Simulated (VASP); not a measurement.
Here is a VASP 6.6.1 calculation.

Contents of INCAR:

```
PREC = Accurate
ENCUT = 520
EDIFF = 1E-7
ISMEAR = -1
SIGMA = 0.05
LREAL = False
LASPH = True
NELM = 100
ALGO = Normal
ISIF = 2
LWAVE = False
LCHARG = False
GGA = PE
NBANDS = 16
```

File KPOINTS:

```
regular mesh
0
Gamma
  7 7 7
```

File POSCAR:

```
AsPb
1.0
    3.7137600000      0.0000000000      0.0000000000
    0.0000000000      3.7137600000      0.0000000000
    0.0000000000      0.0000000000      3.7137600000
As Pb
1 1
Direct
    0.4960520000      0.4945730000      0.4913000000
    0.0064550000      0.0013990000      0.0025500000
```

Potentials or basis: VASP PAW PBE potentials, release 64 (As, Pb_d).

The run is started by

```console
$ cat potpaw_PBE.64/As/POTCAR potpaw_PBE.64/Pb_d/POTCAR > POTCAR
$ mpirun -np 1 vasp_std > vasp.out
```

Question: Predict the pressure.

Answer: 0.4 GPa.

Question: Predict the largest force.

Answer: 0.048 eV/Å.

Question: What does it give for the band gap on the k mesh?

Answer: None (metal or under the smearing width).

Forces in eV/Å, atoms in the order of the input:
```
As   0.030  0.019  0.032
Pb  -0.030 -0.019 -0.032
```

Spin-orbit coupling is left out, which matters for the levels of Pb.

The PBE single point behind this (2 atoms in its input) took 39 s on one MPI rank of Intel Xeon 6975P-C (Granite Rapids). The host was shared with other jobs.
